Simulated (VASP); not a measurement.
Data:

```
EuS
1.0
    0.00000     2.93801     2.93801
    2.93801     0.00000     2.93801
    2.93801     2.93801     0.00000
Eu S
1 1
Direct
  0.00000   0.00000   0.00000
  0.50000   0.50000   0.50000
```

These are B3LYP hybrid, VASP's PBE PAW potentials (set 64) (plane waves; VASP) values and carry that method's errors. Settings: 520 eV cut-off, 6×6×6 Γ-centred mesh, Gaussian smearing of 0.050 eV, potentials Eu_2 S.

The 4f electrons are frozen in the core of the lanthanide potential, so 4f levels, which can set the real gap, and their magnetism are missing.

Task: Give the stress tensor in GPa (positive for a compressed cell).

Result: 
```
1.57  0.00  0.00
0.00  1.57  0.00
0.00  0.00  1.57
```
The pressure is its mean diagonal, 1.57 GPa.

The compound is EuS in the rock salt structure. It was relaxed first. The cell's shape comes from a PBE relaxation.
